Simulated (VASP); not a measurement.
Bulk ZnSe (zinc blende, no vacuum or surfaces), strained as in a (110) film: uniaxial strain along the in-plane [001] axis, the other in-plane axis held fixed, normal axis and ions relaxed with PBEsol. Gaps from mBJ in VASP (PAW), over mesh and path in the film cell's folded zone.

```json
[
 {"strain (%)": "-1", "gap (eV)": "2.817"},
 {"strain (%)": "+1", "gap (eV)": "2.799"}
]
```

### Question
Take the line through the two rows and predict the gap at +2 %.

### Answer
The slope is -0.009 eV per cent, which gives 2.808 + (-0.009)(+2) = 2.79 eV. The run gave 2.75 eV, -0.04 eV from the line. The two rows lie on either side of zero strain, and strain of either sign splits the top of the valence band, so the slope between them isn't the gap's slope under tension.

Runs of the series that failed, ran out of time, didn't relax or are held back are left out.

The compound is ZnSe in the zinc blende structure.
